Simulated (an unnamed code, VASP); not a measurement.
# Cross-check of CrTeSe (1T CrSeTe monolayer) between VASP and the unnamed code, part 2 of 2

Wanted: the spread between two codes on one cell, functional and k mesh. Of the first pair: The structure shown is the end of the unnamed-code relaxation below.

VASP 6.6.1 and the unnamed code.

So far: The starting structure; the unnamed code: relaxation, PBE, DFT+U.

### Step 3. VASP: single point, PBE, DFT+U, cell relaxed in part, pair 1

Level of this step: VASP Kohn-Sham DFT of a periodic cell, PBE, DFT+U (Cr d 1.75 eV), VASP PAW PBE potentials, recommended, spin-polarised from a ferromagnetic start (one magnetic atom a cell); plane waves and PAW (Cr_pv, Se, Te) (VASP).

The same cell, functional, mesh and smearing now go to VASP, with its own data sets.

Lines of VASP's logs that name or quote its potential files are left out.

Contents of INCAR:

```
SYSTEM = CrTeSe
PREC = Accurate
ENCUT = 520
EDIFF = 1E-7
ISMEAR = -1
SIGMA = 0.05
LREAL = .FALSE.
LASPH = .TRUE.
NELM = 150
ALGO = Normal
ISIF = 2
LWAVE = .FALSE.
LCHARG = .FALSE.
ISPIN = 2
MAGMOM = 3 0 0
LORBIT = 11
LMAXMIX = 4
LDAU = .TRUE.
LDAUTYPE = 2
LDAUL = 2 -1 -1
LDAUU = 1.75 0 0
LDAUJ = 0 0 0
LDAUPRINT = 1
GGA = PE
NBANDS = 23
```

Contents of POSCAR:

```
CrTeSe
1.0
    3.6138493811      0.0000000000      0.0000000000
   -1.8069246906      3.1296853695      0.0000000000
    0.0000000000      0.0000000000     16.0800000000
Cr Se Te
1 1 1
Direct
    0.0000000000      0.0000000000      0.5108146487
    0.3333333333      0.6666666667      0.5940530353
    0.6666666667      0.3333333333      0.3951323060
```

Contents of KPOINTS:

```
regular mesh
0
G
  5 5 1
  0 0 0
```

Potentials, in the order of the species: Cr_pv, Se and Te (PBE family, release 64).

Run with:

```
> mpirun -np 1 vasp_std > vasp.out
```

Numbers of over 12 decimals in the logs are rounded to 6 here.

Output:

```text
[banner, memory and clock lines left out]
POSCAR found type information on POSCAR CrSeTe
 POSCAR found :  3 types and       3 ions
 LDA part: xc-table for (Slater+PW92), standard interpolation
 POSCAR, INCAR and KPOINTS ok, starting setup
 FFT: planning ... GRIDC
 FFT: planning ... GRID_SOFT
 FFT: planning ... GRID
 WAVECAR not read
 entering main loop
N       E                     dE             d eps       ncg     rms          rms(c)
DAV:   1     0.134678168550E+03    0.13468E+03   -0.11116E+04   540   0.809E+02
DAV:   2    -0.601094144760E+01   -0.14069E+03   -0.13528E+03   538   0.193E+02
DAV:   3    -0.168001888316E+02   -0.10789E+02   -0.10679E+02   587   0.508E+01
DAV:   4    -0.170875616284E+02   -0.28737E+00   -0.28725E+00   631   0.862E+00
DAV:   5    -0.170925540484E+02   -0.49924E-02   -0.49920E-02   752   0.101E+00    0.149E+01
DAV:   6    -0.221792478364E+02   -0.50867E+01   -0.92581E+01   544   0.468E+01    0.295E+01
DAV:   7    -0.154341109844E+02    0.67451E+01   -0.63589E+01   547   0.477E+01    0.721E+00
DAV:   8    -0.157383555417E+02   -0.30424E+00   -0.14641E+00   523   0.671E+00    0.329E+00
DAV:   9    -0.158012876327E+02   -0.62932E-01   -0.62075E-01   488   0.368E+00    0.151E+00
DAV:  10    -0.158191444819E+02   -0.17857E-01   -0.77912E-02   565   0.132E+00    0.866E-01
DAV:  11    -0.158251221578E+02   -0.59777E-02   -0.25860E-02   537   0.955E-01    0.481E-01
DAV:  12    -0.158579042768E+02   -0.32782E-01   -0.10308E-02   538   0.498E-01    0.219E-01
DAV:  13    -0.158768934577E+02   -0.18989E-01   -0.29856E-03   523   0.225E-01    0.867E-02
DAV:  14    -0.158850590384E+02   -0.81656E-02   -0.37042E-04   544   0.847E-02    0.683E-02
[...]
DAV:  20    -0.159014757161E+02    0.53189E-04   -0.78520E-06   552   0.758E-03    0.460E-03
DAV:  21    -0.159014702597E+02    0.54564E-05   -0.20612E-06   516   0.639E-03    0.346E-03
DAV:  22    -0.159015755822E+02   -0.10532E-03   -0.47043E-06   488   0.895E-03    0.229E-03
DAV:  23    -0.159015971945E+02   -0.21612E-04   -0.62982E-07   529   0.357E-03    0.109E-03
DAV:  24    -0.159016195105E+02   -0.22316E-04   -0.69920E-07   478   0.261E-03    0.677E-04
DAV:  25    -0.159016282033E+02   -0.86928E-05   -0.39474E-07   434   0.171E-03    0.252E-04
DAV:  26    -0.159016284256E+02   -0.22229E-06   -0.59336E-09   426   0.301E-04    0.118E-04
DAV:  27    -0.159016284964E+02   -0.70808E-07   -0.80781E-10   372   0.132E-04
   1 F= -.15901628E+02 E0= -.15894556E+02  d E =-.141453E-01  mag=     2.6405
```

Parts of OUTCAR (step 3):

```text
 ion  position               nearest neighbor table
   1  0.000  0.000  0.511-   2 2.48   2 2.48   2 2.48   3 2.80   3 2.80   3 2.80
   2  0.333  0.667  0.594-   1 2.48   1 2.48   1 2.48
   3  0.667  0.333  0.395-   1 2.80   1 2.80   1 2.80

The overall configuration has the point symmetry C_3v.

----------------------------------------------------------------------------------------

  volume of cell :     181.8682

  direct lattice vectors                    reciprocal lattice vectors
     3.613849381  0.000000000  0.000000000     0.276713248  0.159760468  0.000000000
    -1.806924691  3.129685370  0.000000000     0.000000000  0.319520936  0.000000000
     0.000000000  0.000000000 16.080000000     0.000000000  0.000000000  0.062189055

 Following reciprocal coordinates:
            Coordinates               Weight
  0.000000  0.000000  0.000000      1.000000
  0.200000 -0.000000  0.000000      6.000000
  0.400000 -0.000000  0.000000      6.000000
  0.200000  0.200000  0.000000      6.000000
  0.400000  0.200000  0.000000      6.000000
   k-points           NKPTS =      5   k-points in BZ     NKDIM =      5   number of bands    NBANDS=     23
   number of dos      NEDOS =    301   number of ions     NIONS =      3
   total plane-waves  NPLWV =  94080
   dimension x,y,z NGX =    28 NGY =   28 NGZ =  120
   dimension x,y,z NGXF=    56 NGYF=   56 NGZF=  240
   ions per type =               1   1   1
   NGX,Y,Z   is equivalent  to a cutoff of  12.88, 12.88, 12.41 a.u.
[...]
19       4.8822      0.00000
     20       5.2845      0.00000
     21       5.5481      0.00000
     22       6.6102      0.00000
     23       6.7858      0.00000

 k-point     3 :       0.4000   -0.0000    0.0000
  band No.  band energies     occupation
      1     -45.1395      1.00000
      2     -45.1319      1.00000
      3     -45.1199      1.00000
      4     -13.2307      1.00000
      5     -11.4947      1.00000
      6      -5.8772      1.00000
      7      -4.9980      1.00000
      8      -4.0790      1.00000
      9      -3.6423      1.00000
     10      -3.0755      1.00000
     11      -2.6942      1.00000
     12      -2.4080      1.00000
     13      -1.9089      1.00000
     14      -1.3858      0.96853
     15       0.6522      0.00000
     16       1.1580      0.00000
     17       3.5100      0.00000
     18       4.6383      0.00000
     19       4.8872      0.00000
     20       5.3642      0.00000
     21       5.8785      0.00000
     22       6.2178      0.00000
     23       7.1197      0.00000

 k-point     4 :       0.2000    0.2000    0.0000
  band No.  band energies     occupation
      1     -45.1398      1.00000
      2     -45.1284      1.00000
      3     -45.1210      1.00000
      4     -13.3629      1.00000
      5     -11.7045      1.00000
      6      -5.0907      1.00000
      7      -4.7532      1.00000
      8      -4.2752      1.00000
      9      -3.8036      1.00000
     10      -3.2438      1.00000
     11      -2.7026      1.00000
     12      -2.3371      1.00000
     13      -1.9825      1.00000
     14      -1.1990      0.42338
     15       0.0968      0.00000
     16       0.7971      0.00000
     17       4.7406      0.00000
     18       4.8816      0.00000
     19       5.1931      0.00000
     20       5.3333      0.00000
     21       6.5376      0.00000
     22       6.8586      0.00000
     23       7.3592      0.00000

 k-point     5 :       0.4000    0.2000    0.0000
  band No.  band energies     occupation
      1     -45.1389      1.00000
      2     -45.1315      1.00000
      3     -45.1240      1.00000
      4     -13.0386      1.00000
      5     -11.1300      1.00000
      6      -5.8542      1.00000
      7      -5.0646      1.00000
      8      -4.3338      1.00000
      9      -3.8418      1.00000
     10      -3.2218      1.00000
     11      -3.0883      1.00000
     12      -2.4162      1.00000
     13      -2.1832      1.00000
     14      -1.8066      0.99999
     15       0.0879      0.00000
     16       0.8292      0.00000
     17       3.8792      0.00000
     18       4.8874      0.00000
     19       5.5777      0.00000
     20       5.8206      0.00000
     21       7.0792      0.00000
     22       7.3159      0.00000
     23       7.7516      0.00000
 Fermi energy:        -1.2144345718

 spin component 2

 k-point     1 :       0.0000    0.0000    0.0000
  band No.  band energies     occupation
      1     -42.1323      1.00000
      2     -42.0582      1.00000
      3     -42.0582      1.00000
      4     -14.3216      1.00000
      5     -12.8736      1.00000
      6      -5.2256      1.00000
      7      -2.5216      1.00000
      8      -2.5087      1.00000
      9      -2.5087      1.00000
     10       0.1852      0.00000
     11       0.1852      0.00000
     12       1.1075      0.00000
     13       1.1075      0.00000
     14       1.3792      0.00000
     15       2.8927      0.00000
     16       2.8927      0.00000
     17       3.2897      0.00000
     18       4.0966      0.00000
     19       4.6411      0.00000
     20       5.3304      0.00000
     21       6.8328      0.00000
     22       7.2448      0.00000
     23       7.6247      0.00000

 k-point     2 :       0.2000   -0.0000    0.0000
  band No.  band energies     occupation
      1     -42.1309      1.00000
      2     -42.0657      1.00000
      3     -42.0600      1.00000
      4     -14.0067      1.00000
      5     -12.4972      1.00000
      6      -4.7929      1.00000
      7      -3.7545      1.00000
      8      -2.5863      1.00000
      9      -2.4477      1.00000
     10      -2.0011      1.00000
     11      -0.7693      0.00014
     12       1.0071      0.00000
     13       1.4912      0.00000
     14       1.7853      0.00000
     15       2.1882      0.00000
     16       2.5384      0.00000
     17       3.9844      0.00000
     18       4.6574      0.00000
     19       5.5379      0.00000
     20       5.8016      0.00000
     21       6.9347      0.00000
     22       7.0655      0.00000
     23       8.0652      0.00000

 k-point     3 :       0.4000   -0.0000    0.0000
  band No.  band energies     occupation
      1     -42.1287      1.00000
      2     -42.0779      1.00000
      3     -42.0629      1.00000
      4     -13.4299      1.00000
      5     -11.6374      1.00000
      6      -5.5235      1.00000
      7      -4.9304      1.00000
      8      -3.4475      1.00000
      9      -2.7633      1.00000
     10      -2.4880      1.00000
     11      -1.5493      0.99877
     12       0.5864      0.00000
     13       1.8429      0.00000
     14       1.8669      0.00000
     15       2.4468      0.00000
     16       2.6480      0.00000
     17       3.9937      0.00000
     18       4.7761      0.00000
     19       5.6867      0.00000
     20       6.0114      0.00000
     21       6.7425      0.00000
     22       7.2043      0.00000
     23       7.7256      0.00000

------------------------ aborting loop because EDIFF is reached ----------------------------------------

  FORCE on cell =-STRESS in cart. coord.  units (eV):
  Direction    XX          YY          ZZ          XY          YZ          ZX
  --------------------------------------------------------------------------------------
  augment    60.63859    60.63863    58.97937     0.00003    -0.00000     0.00000
  -------------------------------------------------------------------------------------
  Total       -0.0489612     -0.0489612      0.0347259      0.0000000      0.0000000      0.0000000
  in kB       -0.4313265     -0.4313265      0.3059198      0.0000000      0.0000000      0.0000000
  external PRESSURE =      -0.1855777 kB  Pullay stress =       0.0000000 kB

 VOLUME and BASIS-vectors are now :
 -----------------------------------------------------------------------------
  energy-cutoff  :      520.00
  volume of cell :      181.87
      direct lattice vectors                 reciprocal lattice vectors
     3.613849381  0.000000000  0.000000000     0.276713248  0.159760468  0.000000000
    -1.806924691  3.129685370  0.000000000     0.000000000  0.319520936  0.000000000
     0.000000000  0.000000000 16.080000000     0.000000000  0.000000000  0.062189055

 POSITION                                       TOTAL-FORCE (eV/Angst)
 -----------------------------------------------------------------------------------
      0.00000      0.00000      8.21390        -0.000000     -0.000000     -0.001318
     -0.00000      2.08646      9.55237         0.000000      0.000000      0.014172
      1.80692      1.04323      6.35373        -0.000000      0.000000     -0.012853
 -----------------------------------------------------------------------------------
    total drift:                                0.000000      0.000000      0.000255

  FREE ENERGIE OF THE ION-ELECTRON SYSTEM (eV)
  ---------------------------------------------------
  free  energy   TOTEN  =       -15.9016284964 eV

  energy  without entropy=      -15.8874832129  energy(sigma->0) =      -15.89455585

 total charge
# of ion       s       p       d       tot
------------------------------------------
    1        0.283   6.241   4.090  10.613
    2        1.469   2.346   0.034   3.848
    3        1.398   1.917   0.031   3.346
--------------------------------------------------
tot          3.149  10.503   4.155  17.808

 magnetization (x)
# of ion       s       p       d       tot
------------------------------------------
    1        0.044   0.027   2.965   3.035
    2       -0.006  -0.220   0.010  -0.216
    3       -0.005  -0.167   0.002  -0.170
--------------------------------------------------
tot          0.033  -0.361   2.978   2.650

[... 2 further parts left out ...]
```

### Step 4. Comparison

Known differences besides the potentials themselves: U acts on the PAW sphere in VASP and on atomic orbitals in the unnamed code, so only states and trends compare; the data sets hold 46 valence electrons in the unnamed code (on its default PAW (the set named soft_2) files) and 24 in VASP; the cutoff is 420 eV in the unnamed code and 520 eV in VASP; the unnamed code's pressure holds a Pulay correction, VASP's none; site moments are counted in spheres of each program's own size. Total energies have different zeros and are not compared.

Both answers:

| quantity | unnamed code | VASP | difference |
| --- | --- | --- | --- |
| pressure (GPa) | -0.02 | -0.02 | 0.00 |
| total moment (μB) | 2.64 | 2.64 | 0.00 |
| moment on Cr1 (μB) | 2.88 | 3.04 | -0.15 |
| moment on Se2 (μB) | -0.22 | -0.22 | 0.00 |
| moment on Te3 (μB) | -0.17 | -0.17 | 0.00 |

The largest component of a force difference here is 16 meV/Å. Where the cell holds vacuum, a pressure given here is an average over it and none of the material.

### Step 5. The unnamed code: relaxation, PBE, DFT+U

The two programs are compared at the cell with which this relaxation starts, whose forces are those of its first step.

The structure compared here is the start of the unnamed-code relaxation; VASP solves that cell, so the two are compared at the walk's first step.

This is the run of step 2 again, met here at its other cell.

### Step 6. VASP: single point, PBE, DFT+U, start cell, pair 2

The same cell, functional, mesh and smearing now go to VASP, with its own data sets.

Contents of INCAR:

```
ALGO     = Normal         # electronic algorithm
EDIFF    = 1E-7           # SCF threshold, eV
ENCUT    = 520            # plane-wave cutoff, eV
GGA      = PE             # functional
ISIF     = 2              # what is computed and relaxed
ISMEAR   = -1             # smearing method
ISPIN    = 2              # spin polarisation
LASPH    = True           # aspherical terms in the spheres
LCHARG   = False          # write CHGCAR
LDAU     = True           # DFT+U
LDAUJ    = 0 0 0        
LDAUL    = 2 -1 -1        # shell
LDAUPRINT= 1            
LDAUTYPE = 2            
LDAUU    = 1.75 0 0       # U, eV
LMAXMIX  = 4              # l up to which the mixer works
LORBIT   = 11             # projections on sites
LREAL    = False          # projectors in reciprocal space
LWAVE    = False          # write WAVECAR
MAGMOM   = 3 0 0          # initial moments
NBANDS   = 23             # bands
NELM     = 150            # most SCF steps
PREC     = Accurate       # precision mode
SIGMA    = 0.05           # smearing width, eV
```

Contents of POSCAR:

```
CrTeSe
1.0
    3.6769600000      0.0000000000      0.0000000000
   -1.8384800000      3.1843410000      0.0000000000
    0.0000000000      0.0000000000     16.0800000000
Cr Se Te
1 1 1
Direct
    0.0000000000      0.0000000000      0.5062299300
    0.3333333300      0.6666666700      0.5927550200
    0.6666666700      0.3333333300      0.4010150400
```

Contents of KPOINTS:

```
k-points
0
Gamma
  5 5 1
```

Run with:

```
> mpirun -np 1 vasp_std > vasp.out
```

Output:

```text
[... set-up lines as in an earlier step ...]
 entering main loop
N       E                     dE             d eps       ncg     rms          rms(c)
DAV:   1     0.133562667452E+03    0.13356E+03   -0.10937E+04   556   0.801E+02
DAV:   2    -0.576211463004E+01   -0.13932E+03   -0.13383E+03   547   0.192E+02
DAV:   3    -0.168841287870E+02   -0.11122E+02   -0.10968E+02   594   0.507E+01
DAV:   4    -0.171912446404E+02   -0.30712E+00   -0.30700E+00   595   0.885E+00
[...]
DAV:  25    -0.158254181207E+02   -0.12074E-04   -0.44205E-07   440   0.145E-03    0.214E-04
DAV:  26    -0.158254182643E+02   -0.14359E-06   -0.57518E-09   427   0.287E-04    0.143E-04
DAV:  27    -0.158254182909E+02   -0.26579E-07   -0.13777E-09   388   0.174E-04
   1 F= -.15825418E+02 E0= -.15818593E+02  d E =-.136503E-01  mag=     2.6317
```

OUTCAR, selected parts (step 6):

```text
 POSITION                                       TOTAL-FORCE (eV/Angst)
 -----------------------------------------------------------------------------------
      0.00000      0.00000      8.14018         0.000000     -0.000000      1.027517
     -0.00000      2.12289      9.53150        -0.000000      0.000000     -0.359613
      1.83848      1.06145      6.44832         0.000000     -0.000000     -0.667904
 -----------------------------------------------------------------------------------
    total drift:                                0.000001     -0.000001      0.000084

  FREE ENERGIE OF THE ION-ELECTRON SYSTEM (eV)
  ---------------------------------------------------
  free  energy   TOTEN  =       -15.8254182909 eV

  energy  without entropy=      -15.8117679843  energy(sigma->0) =      -15.81859314

 magnetization (x)
# of ion       s       p       d       tot
------------------------------------------
    1        0.045   0.029   2.977   3.051
    2       -0.005  -0.234   0.008  -0.232
    3       -0.005  -0.172   0.005  -0.173
--------------------------------------------------
tot          0.035  -0.378   2.990   2.647
```

### Step 7. Comparison

What differs besides the data sets and the points named for the pairs above, as far as they apply: the data sets hold 46 valence electrons in the unnamed code (on its default PAW (the set named soft_2) files) and 24 in VASP. Total energies have different zeros and are not compared.

Forces (eV/Å; atoms numbered as in POSCAR):

| atom | unnamed code x, y, z | VASP x, y, z |
| --- | --- | --- |
| Cr1 | 0.000, 0.000, 1.011 | 0.000, 0.000, 1.028 |
| Se2 | 0.000, 0.000, -0.371 | 0.000, 0.000, -0.360 |
| Te3 | 0.000, 0.000, -0.640 | 0.000, 0.000, -0.668 |

The forces differ by 11 meV/Å r.m.s., which is 2.6 % of the r.m.s. force of 0.426 eV/Å (both taken over all components). Moments aren't recorded for both runs of this pair, so they may hold unlike magnetic states. Where the cell holds vacuum, a pressure given here is an average over it and none of the material.

### Step 8. What came out

| Property | Result |
| --- | --- |
| difference in total moment (single point, PBE, DFT+U, cell relaxed in part, pair 1) | 0 μB |
| r.m.s. force difference (single point, PBE, DFT+U, cell relaxed in part, pair 1) | 6.6 meV/Å |
| r.m.s. force difference (single point, PBE, DFT+U, start cell, pair 2) | 2.6 % of the r.m.s. force |

What this shows: The r.m.s. force difference is 2.6 % of the r.m.s. force (single point, PBE, DFT+U, start cell, pair 2). The data sets hold unlike numbers of valence electrons (46 in the unnamed code and 24 in VASP), so part of the differences may come from the potentials. How closely two codes agree says nothing of how well the functional describes the real material.

[Lines on the potential files, build, host, timing and source positions are cut from VASP's logs without a mark.]

[Logs are printed without paths, hosts, clocks, repeated set-up lines and the standing remarks that a program may print on its own settings, such as how far it seeks lower states.]

[Hosts, paths, dates, database ids (printed as entryN), source tags and the programs' standing remarks are cut or masked in the printed files.]

[VASP runs that did not converge can be left out without a line of their own.]
